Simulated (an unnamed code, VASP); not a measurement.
**Zn2P4H60C25O13F24: VASP beside the unnamed code**

Wanted: the spread between two codes on one cell, functional and k mesh. Of the first pair: The structure shown is the start of the unnamed-code relaxation below; VASP solves that cell, so the two are compared at the walk's first step.

Main program and level: unnamed code; plane waves, with VASP 6.6.1 beside it; PBE with D4.

## 1. Starting point

The cell holds 128 atoms: 25 C, 13 O, 60 H, 4 P, 24 F and 2 Zn. Its edges and angles: a = 11.437 Å, b = 11.437 Å, c = 11.437 Å, α = 90.0°, β = 90.0°, γ = 90.0°.

## 2. The unnamed code: relaxation, PBE with D4

The unnamed code runs on its default PAW (the set named soft_2) files.

The two programs are compared at the cell with which this relaxation starts, whose forces are those of its first step.

input.yaml

```yaml
crystal:
  lattice:
    - [11.43715, 0.0, 0.0]
    - [0.0, 11.43715, 0.0]
    - [0.0, 0.0, 11.43715]
  atoms:
    - { symbol: C, position: [0.72412, 0.85278, 0.77759] }
    - { symbol: C, position: [0.63972, 0.80322, 0.69312] }
    - { symbol: O, position: [0.70943, 0.71846, 0.62713] }
    - { symbol: C, position: [0.64289, 0.63922, 0.56412] }
    - { symbol: O, position: [0.69422, 0.56264, 0.50689] }
    - { symbol: O, position: [0.52776, 0.67249, 0.5466] }
    - { symbol: C, position: [0.47165, 0.61853, 0.45386] }
    - { symbol: C, position: [0.52385, 0.66836, 0.3409] }
    - { symbol: H, position: [0.81858, 0.86969, 0.74706] }
    - { symbol: H, position: [0.68324, 0.93446, 0.8028] }
    - { symbol: H, position: [0.72699, 0.80793, 0.86178] }
    - { symbol: H, position: [0.60871, 0.87179, 0.62992] }
    - { symbol: H, position: [0.5701, 0.76155, 0.74177] }
    - { symbol: H, position: [0.37083, 0.61271, 0.45321] }
    - { symbol: H, position: [0.50322, 0.52756, 0.45237] }
    - { symbol: H, position: [0.61622, 0.64833, 0.33056] }
    - { symbol: H, position: [0.49203, 0.61179, 0.26892] }
    - { symbol: H, position: [0.4988, 0.75573, 0.31419] }
    - { symbol: C, position: [0.59957, 0.2663, 0.51126] }
    - { symbol: O, position: [0.68335, 0.33254, 0.4377] }
    - { symbol: C, position: [0.66133, 0.30097, 0.32035] }
    - { symbol: C, position: [0.71428, 0.39817, 0.25045] }
    - { symbol: O, position: [0.80099, 0.46063, 0.31327] }
    - { symbol: C, position: [0.87719, 0.52321, 0.23314] }
    - { symbol: H, position: [0.55479, 0.20272, 0.45424] }
    - { symbol: H, position: [0.53786, 0.3276, 0.55939] }
    - { symbol: H, position: [0.64187, 0.21606, 0.58207] }
    - { symbol: H, position: [0.56677, 0.2962, 0.30034] }
    - { symbol: H, position: [0.69588, 0.21682, 0.30342] }
    - { symbol: H, position: [0.64312, 0.45709, 0.22319] }
[... 92 atom lines left out ...]
    - { symbol: F, position: [0.71158, 0.31487, 0.93475] }
    - { symbol: F, position: [0.76276, 0.22975, 0.75197] }
    - { symbol: F, position: [0.86409, 0.38096, 0.82151] }
    - { symbol: F, position: [0.74318, 0.40941, 0.67461] }
    - { symbol: Zn, position: [0.22199, 0.93421, 0.97449] }
    - { symbol: Zn, position: [0.80062, 0.44579, 0.4894] }
kpoints:
  mp_grid: { grid: [1, 1, 1] }
hamiltonian:
  xc: pbe
  dispersion: d4
scf:
  occupations: { method: fixed }
output:
  forces: true
relax:
  f_tol: 0.03
  max_steps: 200
  cell: {}
```

The run is started by

```bash
> dft run input.yaml --threads 4 --pin off --max-ram 8192MiB --backend cpu --events-out ev --progress --plain --runs-dir out
```

Numbers of over 12 decimals in the logs are rounded to 6 here.

The program printed:

```text
Engine: dft, aarch64-unknown-linux-gnu
Pseudopotentials: kind: paw
Pseudopotential: C, paw, valence charge 4, recommended cutoff 420 eV (normal), C.paw
Pseudopotential: O, paw, valence charge 6, recommended cutoff 420 eV (normal), O.paw
Pseudopotential: H, paw, valence charge 1, recommended cutoff 420 eV (normal), H.paw
Pseudopotential: P, paw, valence charge 5, recommended cutoff 420 eV (normal), P.paw
Pseudopotential: F, paw, valence charge 7, recommended cutoff 420 eV (normal), F.paw
Pseudopotential: Zn, paw, valence charge 12, recommended cutoff 420 eV (normal), Zn.paw
Functional definition: PBE
  parameter kappa = 0.804
  parameter beta = 0.066725
  exchange = pbe_x(kappa = kappa, mu = beta*pi^2/3)
  correlation = pbe_c(beta = beta)
Crystal: 128 atoms, lattice volume = 1496.075 Å³
Basis set: ecut = 420 eV, 29279 PW (Γ), exchange–correlation on 160×160×160 points (8 copies of the dense FFT grid, shifted against one another)
Bands: 353, of which v1, the nominal top of the filled ones, is band 225 counted from 1 (224 counted from 0)
Symmetry: 1 space group operations
Space group: P1 (ITA 1), of the structure as read, at distance tolerance 1.1e-4 Å
k-points: 1
Non-local potential: C, projectors of the file, l = 0: 2, l = 1: 2, l = 2: 1
Non-local potential: O, projectors of the file, l = 0: 2, l = 1: 2, l = 2: 1
Non-local potential: H, projectors of the file, l = 0: 2, l = 1: 1
Non-local potential: P, projectors of the file, l = 0: 2, l = 1: 2, l = 2: 2
Non-local potential: F, projectors of the file, l = 0: 2, l = 1: 2, l = 2: 1
Non-local potential: Zn, projectors of the file, l = 0: 2, l = 1: 2, l = 2: 3, l = 3: 1
PAW form: soft (Blöchl's): semilocal exchange-correlation on the pseudo side does not see the compensation charge
PAW one-centre angular grid: C, 110 points (default); XC on 64 Gauss nodes
PAW one-centre angular grid: O, 110 points (default); XC on 64 Gauss nodes
PAW one-centre angular grid: H, 110 points (default); XC on 64 Gauss nodes
PAW one-centre angular grid: P, 110 points (default); XC on 64 Gauss nodes
PAW one-centre angular grid: F, 110 points (default); XC on 64 Gauss nodes
PAW one-centre angular grid: Zn, 590 points (default); XC on 64 Gauss nodes
Initial density: superposition of atomic densities (neutral atoms: chi_scale 0, normalization atom), corrected by the library's trained network
Initial wavefunctions: pseudopotential atomic-orbital guess
Functional: x = pbe(κ = 0.804, μ = 0.219515), c = pbe(β = 0.066725)
SCF iter   1: F=—  HF=-43672.659497 eV  |F-HF|=—  |Δ(HF+E_count)|=         —  Δρ=5.14e-3  dr2=6.28e-1  ethr=1.77e-3  ⟨swp⟩=5.0  Hψ=1224  notcnv=0  defer=124
preconditioner: auto → Resta (q_TF=auto, 2.233 Å⁻¹)  ε∞=2.4  [insulator: Δε(μ)=3.783 eV  Ē_g=17.404 eV  n_scr=256 (ndim 8)  ℏωp=20.3 eV  f_vac=0.347  ε∞_Penn≈2.4]
SCF iter   2: F=—  HF=-43672.508898 eV  |F-HF|=—  |Δ(HF+E_count)|=   1.51e-1  Δρ=2.58e-3  dr2=1.53e-1  ethr=1.39e-4  ⟨swp⟩=3.0  Hψ=438  notcnv=0  defer=126
SCF iter   3: F=—  HF=-43672.475746 eV  |F-HF|=—  |Δ(HF+E_count)|=   3.32e-2  Δρ=1.44e-3  dr2=3.81e-2  ethr=3.39e-5  ⟨swp⟩=4.0  Hψ=424  notcnv=0  defer=65
automatic band count: iteration 3 solves 292 bands in place of 353: the levels show a gap, and the empty bands left out lie too high to hold charge; the band table lists the bands solved (type scf.n_extra_bands for more)
SCF iter   4: F=—  HF=-43672.465353 eV  |F-HF|=—  |Δ(HF+E_count)|=   1.04e-2  Δρ=5.80e-4  dr2=5.51e-3  ethr=8.47e-6  ⟨swp⟩=4.0  Hψ=444  notcnv=0  defer=65
SCF iter   5: F=—  HF=-43672.463915 eV  |F-HF|=—  |Δ(HF+E_count)|=   1.44e-3  Δρ=2.41e-4  dr2=8.37e-4  ethr=1.22e-6  ⟨swp⟩=3.0  Hψ=549  notcnv=0  defer=65
SCF iter   6: F=—  HF=-43672.463749 eV  |F-HF|=—  |Δ(HF+E_count)|=   1.66e-4  Δρ=1.07e-4  dr2=1.38e-4  ethr=1.86e-7  ⟨swp⟩=2.0  Hψ=443  notcnv=0  defer=65
SCF iter   7: F=—  HF=-43672.463710 eV  |F-HF|=—  |Δ(HF+E_count)|=   3.85e-5  Δρ=3.02e-5  dr2=1.44e-5  ethr=3.07e-8  ⟨swp⟩=2.0  Hψ=440  notcnv=0  defer=65
SCF iter   8: F=—  HF=-43672.463728 eV  |F-HF|=—  |Δ(HF+E_count)|=   1.80e-5  Δρ=1.44e-5  dr2=2.68e-6  ethr=3.21e-9  ⟨swp⟩=3.0  Hψ=548  notcnv=0  defer=65
SCF iter   9: F=—  HF=-43672.463728 eV  |F-HF|=—  |Δ(HF+E_count)|=   1.00e-7  Δρ=6.76e-6  dr2=5.67e-7  ethr=5.96e-10  ⟨swp⟩=2.0  Hψ=453  notcnv=0  defer=65
SCF iter  10: F=-43672.463728 eV  HF=-43672.463728 eV  |F-HF|=1.93e-8  |Δ(HF+E_count)|=   7.64e-8  Δρ=1.96e-6  dr2=5.70e-8  ethr=2.22e-11  ⟨swp⟩=4.0  Hψ=1145  notcnv=0
SCF 1 converged in 10 iterations: F = -43672.463728 eV  dr2 = 5.70e-8
  greatest PAW one-centre occupation: 0.994 electrons in one spin orbital (limit 2), on the Zn atom at site 126 (counted from 0), in its partial waves of l = 2
[...]
- { symbol: C, position: [0.676452, 0.421526, 0.221557] }
    - { symbol: O, position: [0.789640, 0.418805, 0.281363] }
    - { symbol: C, position: [0.866772, 0.500944, 0.212950] }
    - { symbol: H, position: [0.560514, 0.141916, 0.454750] }
    - { symbol: H, position: [0.451945, 0.264427, 0.461276] }
    - { symbol: H, position: [0.557504, 0.236330, 0.586661] }
    - { symbol: H, position: [0.523901, 0.320308, 0.249793] }
    - { symbol: H, position: [0.657395, 0.227987, 0.252796] }
    - { symbol: H, position: [0.628305, 0.506870, 0.239245] }
    - { symbol: H, position: [0.687511, 0.415042, 0.117924] }
    - { symbol: H, position: [0.949515, 0.493217, 0.263689] }
    - { symbol: H, position: [0.879727, 0.472909, 0.115221] }
    - { symbol: H, position: [0.829640, 0.594249, 0.209369] }
    - { symbol: C, position: [0.314425, 0.156440, 0.726838] }
    - { symbol: O, position: [0.351898, 0.077492, 0.837601] }
    - { symbol: C, position: [0.455584, 1.004153, 0.809762] }
    - { symbol: C, position: [0.494300, 0.938531, -0.064837] }
    - { symbol: O, position: [0.397847, 0.874984, 0.994539] }
    - { symbol: C, position: [0.403977, 0.746839, 0.978718] }
    - { symbol: H, position: [0.231281, 0.200780, 0.751898] }
    - { symbol: H, position: [0.304215, 0.103185, 0.644391] }
    - { symbol: H, position: [0.379754, 0.224215, 0.706788] }
    - { symbol: H, position: [0.523519, 1.063904, -0.228031] }
    - { symbol: H, position: [0.433757, 0.942016, 0.737903] }
    - { symbol: H, position: [0.521248, 1.002258, 0.00229575] }
    - { symbol: H, position: [0.568500, 0.874831, -0.078867] }
    - { symbol: H, position: [0.328674, 0.708375, 1.028756] }
    - { symbol: H, position: [0.402590, 0.730174, 0.876518] }
    - { symbol: H, position: [0.484003, 0.706325, 0.023901] }
    - { symbol: C, position: [1.070015, 0.767549, 1.038195] }
    - { symbol: O, position: [0.150907, 0.853331, 0.075973] }
    - { symbol: C, position: [0.127165, 0.890810, 0.203476] }
    - { symbol: C, position: [0.234841, 0.946841, 0.246122] }
    - { symbol: O, position: [0.265081, 1.043127, 0.151198] }
    - { symbol: C, position: [0.372153, 0.094627, 0.185462] }
    - { symbol: H, position: [1.076564, 0.687125, 0.106757] }
    - { symbol: H, position: [0.096480, 0.743984, 0.942414] }
    - { symbol: H, position: [0.981065, 0.807858, 1.037219] }
    - { symbol: H, position: [0.109944, 0.811028, 0.268903] }
[...]
- { symbol: C, position: [0.242875, 0.453223, 0.823520] }
    - { symbol: O, position: [0.157503, 0.365696, 0.852274] }
    - { symbol: C, position: [0.174101, 0.305557, -0.023262] }
    - { symbol: C, position: [0.079541, 0.218334, 0.00615054] }
    - { symbol: O, position: [0.094981, 0.111580, 0.933979] }
    - { symbol: C, position: [-0.017047, 0.060613, 0.914800] }
[...]
- { symbol: C, position: [0.842324, 0.136804, 0.507623] }
    - { symbol: O, position: [0.866877, 0.255571, 0.544866] }
    - { symbol: C, position: [-0.010115, 0.277680, 0.536361] }
    - { symbol: C, position: [0.00614422, 0.401508, 0.579894] }
    - { symbol: O, position: [0.927293, 0.483787, 0.505955] }
    - { symbol: C, position: [0.956476, 0.608852, 0.505520] }
[...]
- { symbol: H, position: [0.857149, 0.131354, 0.404246] }
    - { symbol: H, position: [0.019842, 0.272653, 0.436274] }
    - { symbol: H, position: [0.037635, 0.208085, 0.598604] }
    - { symbol: H, position: [0.096237, 0.426259, 0.559287] }
    - { symbol: H, position: [0.986963, 0.405465, 0.682911] }
    - { symbol: H, position: [0.041985, 0.619411, 0.459461] }
    - { symbol: H, position: [0.889803, 0.663650, 0.450428] }
    - { symbol: H, position: [0.958188, 0.635783, 0.603906] }
    - { symbol: P, position: [0.142119, 0.867069, 0.649081] }
    - { symbol: F, position: [0.194832, 0.883740, 0.799200] }
    - { symbol: F, position: [0.016849, 0.837354, 0.715314] }
    - { symbol: F, position: [0.183543, 0.725275, 0.670227] }
    - { symbol: F, position: [0.093257, 0.851957, 0.507791] }
    - { symbol: F, position: [0.270119, 0.899302, 0.591052] }
    - { symbol: F, position: [0.103656, 1.010821, 0.637803] }
    - { symbol: P, position: [0.751497, 0.898739, 0.219786] }
    - { symbol: F, position: [0.775066, 0.902403, 0.064110] }
    - { symbol: F, position: [0.842130, 0.00767798, 0.227923] }
    - { symbol: F, position: [0.860268, 0.798051, 0.243353] }
    - { symbol: F, position: [0.728587, 0.894743, 0.374517] }
    - { symbol: F, position: [0.662185, 0.789694, 0.208568] }
    - { symbol: F, position: [0.643577, 0.999820, 0.196545] }
    - { symbol: P, position: [0.271489, 0.486282, 0.296389] }
    - { symbol: F, position: [0.403361, 0.533546, 0.286018] }
    - { symbol: F, position: [0.222750, 0.616849, 0.342667] }
    - { symbol: F, position: [0.293016, 0.435497, 0.446624] }
    - { symbol: F, position: [0.138897, 0.437369, 0.305862] }
    - { symbol: F, position: [0.318837, 0.355049, 0.249881] }
    - { symbol: F, position: [0.248407, 0.536625, 0.146375] }
    - { symbol: P, position: [0.678934, 0.296207, 0.845022] }
    - { symbol: F, position: [0.645278, 0.428240, 0.897476] }
    - { symbol: F, position: [0.540260, 0.270904, 0.838306] }
    - { symbol: F, position: [0.685892, 0.233520, 0.990371] }
    - { symbol: F, position: [0.711054, 0.166377, 0.787030] }
    - { symbol: F, position: [0.816901, 0.324882, 0.846511] }
    - { symbol: F, position: [0.671233, 0.360970, 0.694569] }
    - { symbol: Zn, position: [0.237851, 0.986721, 0.964240] }
    - { symbol: Zn, position: [0.765501, 0.407504, 0.482528] }
```

Elapsed: 17 min, on 4 threads of Arm Neoverse V2, shared host; peak memory 1.7 GiB.

## 3. VASP: single point, PBE with D4, start cell, pair 1

The same cell, functional and mesh now go to VASP, with its own data sets.

Lines of VASP's logs that name or quote its potential files are left out.

INCAR

```
SYSTEM = Zn2P4H60C25O13F24
PREC = Accurate
ENCUT = 520
EDIFF = 1E-06
NELM = 120
ISMEAR = 0
SIGMA = 0.01
LREAL = Auto
ALGO = Normal
GGA = PE
IVDW = 13
NBANDS = 320
LORBIT = 11
LWAVE = .FALSE.
LCHARG = .FALSE.
ISIF = 2
LASPH = .TRUE.
GGA_COMPAT = .FALSE.
EFERMI = MIDGAP
NCORE = 4
```

POSCAR

```
Zn2P4H60C25O13F24
1.0
   11.4371500000      0.0000000000      0.0000000000
    0.0000000000     11.4371500000      0.0000000000
    0.0000000000      0.0000000000     11.4371500000
C O H P F Zn
25 13 60 4 24 2
Direct
    0.7241227054      0.8527823802      0.7775888224
    0.6397223084      0.8032158361      0.6931184779
    0.6428874326      0.6392239325      0.5641178091
    0.4716472198      0.6185282173      0.4538630690
    0.5238542819      0.6683570645      0.3408978635
    0.5995724459      0.2662988594      0.5112637327
    0.6613273412      0.3009665870      0.3203507867
    0.7142775954      0.3981673756      0.2504470082
    0.8771940562      0.5232072675      0.2331437465
    0.4177963916      0.1290181557      0.9089589627
    0.4671181195      0.9423588919      0.9783031612
    0.4419370210      0.8290177186      0.0325518158
    0.3262438632      0.6649733544      0.9952566855
    0.9864170707      0.7789527986      0.9627573303
    0.0496714654      0.8689839689      0.1309504553
    0.1550123938      0.9037041571      0.1995427182
    0.3171069716      0.0270959111      0.2144415348
    0.1498974832      0.4398735699      0.8731983055
    0.1422819496      0.2743078477      0.0022820370
    0.0832025461      0.1537271086      0.0152835278
    0.0809205090      0.0947963435      0.8237716564
    0.9095097992      0.1921982312      0.4970119304
    0.0080527054      0.3617684476      0.5496299340
    0.0050274763      0.4876914266      0.5829511723
    0.9666131860      0.6614672362      0.4913374398
    0.7094337313      0.7184569582      0.6271317592
    0.6942201510      0.5626401682      0.5068920142
    0.5277625982      0.6724927102      0.5465959614
    0.6833520589      0.3325391378      0.4376964541
    0.8009862597      0.4606304892      0.3132686028
[... 92 atom lines left out ...]
    0.7115758734      0.3148686517      0.9347521017
    0.7627599533      0.2297512929      0.7519705521
    0.8640876442      0.3809602917      0.8215071062
    0.7431833980      0.4094114355      0.6746086219
    0.2219871209      0.9342100086      0.9744910227
    0.8006190353      0.4457928767      0.4893963968
```

KPOINTS

```
Automatic mesh
0
Gamma
1 1 1
0 0 0
```

Potentials, in the order of the species: C, O, H, P, F and Zn (PBE family, release 64).

The run is started by

```bash
> mpirun -np 16 vasp_gam
```

The program printed:

```text
[banner, memory and clock lines left out]
running   16 mpi-ranks, on    1 nodes
[...]
LDA part: xc-table for (Slater+PW92), standard interpolation
 POSCAR, INCAR and KPOINTS ok, starting setup
[...]
entering main loop
       N       E                     dE             d eps       ncg     rms          rms(c)
DAV:   1     0.434002102554E+04    0.43400E+04   -0.24530E+05   640   0.137E+03
DAV:   2    -0.175142340233E+03   -0.45152E+04   -0.42227E+04   752   0.352E+02
DAV:   3    -0.704350663702E+03   -0.52921E+03   -0.52286E+03   760   0.136E+02
DAV:   4    -0.722022036633E+03   -0.17671E+02   -0.17555E+02   792   0.285E+01
[...]
DAV:  19    -0.665739353985E+03    0.37779E-05   -0.16496E-05   888   0.129E-02    0.402E-03
DAV:  20    -0.665739352519E+03    0.14668E-05   -0.14282E-06   584   0.946E-03    0.219E-03
DAV:  21    -0.665739352332E+03    0.18674E-06   -0.22674E-06   656   0.456E-03
   1 F= -.67213720E+03 E0= -.67213720E+03  d E =0.000000E+00
```

From OUTCAR (step 3):

```text
  FREE ENERGIE OF THE ION-ELECTRON SYSTEM (eV)
  ---------------------------------------------------
  free  energy   TOTEN  =      -672.1372010217 eV

  energy  without entropy=     -672.1372010217  energy(sigma->0) =     -672.13720102
```

The run ends at a pressure of 4.09 GPa, with forces up to 5.1 eV/Å.

(Continued in part 2 of 2.)

[Lines on the potential files, build, host, timing and source positions are cut from VASP's logs without a mark.]

[Logs are printed without paths, hosts, clocks, repeated set-up lines and the standing remarks that a program may print on its own settings, such as how far it seeks lower states.]

[Hosts, paths, dates, database ids (printed as entryN), source tags and the programs' standing remarks are cut or masked in the printed files.]

[VASP runs that did not converge can be left out without a line of their own.]
